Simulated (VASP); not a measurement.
VASP runs on PtSe2 (1T layered) share one base input (PBE GGA, plane waves, VASP's PBE PAW potentials (set 64)) and change the settings named in each case.

### POSCAR
```
PtSe2
1
    1.8650000000    -3.2302750000     0.0000000000
    1.8650000000     3.2302750000     0.0000000000
    0.0000000000     0.0000000000     5.0800000000
Pt Se
1 2
Direct
  0.0000000000   0.0000000000   0.0000000000
  0.3333330000   0.6666670000   0.2550000000
  0.6666670000   0.3333330000   0.7450000000
```

INCAR:
```
! general
SYSTEM =PtSe2
PREC   =Accurate
ENCUT  =400   ! plane-wave cut-off (eV)
LREAL  =.FALSE.   ! projection in real space or not
LASPH  =.TRUE.   ! aspherical one-centre terms

! electronic loop
EDIFF  =1E-6
NELM   =100
ALGO   =Normal   ! blocked Davidson
LMAXMIX=6   ! l cut-off of mixed one-centre charges

! smearing
ISMEAR =0   ! Gaussian
SIGMA  =0.05

! functional
GGA    =PE   ! PBE

! ions
ISIF   =2   ! forces and stress, cell fixed

! output
LWAVE  =.FALSE.
LCHARG =.FALSE.
```

**KPOINTS**
```
K-points
0
Gamma
 6 6 4
0 0 0
```

POTCAR, in this order: Pt Se (PBE.64 set). Program: vasp_std.

```csv
change,pressure (GPa),electronic steps
base run,4.78,13
EDIFF = 1E-2,5.38,9
EDIFF = 1E-3,4.50,10
EDIFF = 1E-4,4.84,11
EDIFF = 1E-5,4.76,12
EDIFF = 1E-8,4.76,17
```

The pressure settles near 4.76 GPa only from EDIFF = 1E-5 on. Looser thresholds stop the electronic loop too early, and the pressure then misses to either side.

 

Unless said otherwise, spin-orbit coupling is left out, though it shifts the bands of the heavy elements here.

Left out are runs that ran out of time, are held back, or changed the cell or the kind of run, fixed moments of cells without a moment, rows past the twelfth, gaps on odd meshes, pressures of charged cells and columns that move by less than the noise.

The compound is PtSe2 in the 1T layered structure. The cell was not relaxed at this level, forces remain on its atoms.
